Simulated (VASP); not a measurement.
```
CELL_PARAMETERS angstrom
      4.07800     0.00000     0.00000
      0.00000     4.07800     0.00000
      0.00000     0.00000     6.55700
ATOMIC_POSITIONS crystal
  Mn 0.00000 0.00000 0.00000
  Mn 0.50000 0.50000 0.00000
  Mn 0.50000 0.00000 0.28970
  Mn 0.00000 0.50000 0.71030
  Sb 0.50000 0.00000 0.72070
  Sb 0.00000 0.50000 0.27930
```
Starting moments (μB, in the order of the record's atoms Mn Mn Mn Mn Sb Sb): 4.0 4.0 4.0 4.0 0.0 0.0.

All values below come from PBEsol GGA, VASP's PBE PAW potentials (set 64) (plane waves; VASP). Numerical set-up: 300 eV cut-off, 3×3×2 Γ-centred mesh, Gaussian smearing of 0.10 eV, potentials Mn_pv Sb.

At this cut-off the stress carries a Pulay error, which pulls relaxed volumes low. Energy and stress use the plane-wave basis of the starting cell. The moments were started parallel, and other spin orders were not tried in this run.

**Question.** The ions, cell shape and volume are relaxed. What does this cell relax into?

**Answer.** 
```
CELL_PARAMETERS angstrom
      3.88777     0.00000     0.00000
      0.00000     3.88777     0.00000
      0.00000     0.00000     6.16571
ATOMIC_POSITIONS crystal
  Mn 0.00000 0.00000 0.00000
  Mn 0.50000 0.50000 0.00000
  Mn 0.50000 0.00000 0.26428
  Mn 0.00000 0.50000 0.73572
  Sb 0.50000 0.00000 0.70323
  Sb 0.00000 0.50000 0.29677
```
Space group P4/nmm (129), at a tolerance of 0.03 Å. The cell ends with 3.47 μB, on the sites -1.53 -1.53 3.16 3.16 0.00 0.00 μB.

**Question.** How do energy and volume change from the first to the last step?

**Answer.** The energy (σ→0) changes by -181.1 meV/atom and the volume by -14.5 %, in 22 ionic steps. The Mn moments were started parallel and end antiparallel between the two Mn sites (ferrimagnetic), so the energy change may include a change of magnetic state besides the relaxation of the cell.

| step | E(σ→0) (eV) | max force (eV/Å) | pressure (GPa) | volume (Å³) |
|---|---|---|---|---|
| 1 | -46.5104 | 0.048 | -7.84 | 109.04 |
| 2 | -47.4835 | 0.394 | -1.85 | 95.60 |
| 3 | -47.4888 | 0.428 | -1.51 | 95.14 |
| 4 | -47.5219 | 0.338 | -0.92 | 94.25 |
| 5 | -47.5666 | 0.304 | 1.11 | 91.60 |
| 6 | -47.5856 | 0.209 | -0.39 | 93.19 |
| 7 | -47.5860 | 0.144 | -1.18 | 94.00 |
| 8 | -47.5867 | 0.167 | -0.90 | 93.71 |
| 9 | -47.5944 | 0.070 | 0.12 | 93.15 |
| 10 | -47.5948 | 0.043 | -0.03 | 93.22 |
| 11 | -47.5967 | 0.026 | 0.12 | 93.10 |
| 12 | -47.5968 | 0.023 | 0.16 | 93.08 |
| 13 | -47.5967 | 0.019 | 0.15 | 93.05 |
| 14 | -47.5968 | 0.023 | 0.14 | 93.08 |
| 15 | -47.5971 | 0.025 | -0.16 | 93.35 |
| 16 | -47.5970 | 0.016 | 0.03 | 93.20 |
| 17 | -47.5970 | 0.017 | -0.05 | 93.23 |
| 18 | -47.5970 | 0.017 | -0.09 | 93.22 |
| 19 | -47.5970 | 0.016 | -0.06 | 93.21 |
| 20 | -47.5970 | 0.016 | -0.03 | 93.21 |
| 21 | -47.5971 | 0.011 | -0.03 | 93.20 |
| 22 | -47.5971 | 0.001 | -0.03 | 93.19 |

The structure comes from a measured Mn2Sb entry (P4/nmm) of the Crystallography Open Database, whose conditions weren't checked. This run relaxes it. Symmetry was kept, so distortions that lower it aren't found. The k-mesh is coarse (spacing up to 0.54 per Å, 2π included), so the numbers may not be converged in it. The run is one of a series of settings (EDIFFG = -0.01, IBRION = 2, ISIF = 3, NSW = 50 against the base run), some of them coarse on purpose.
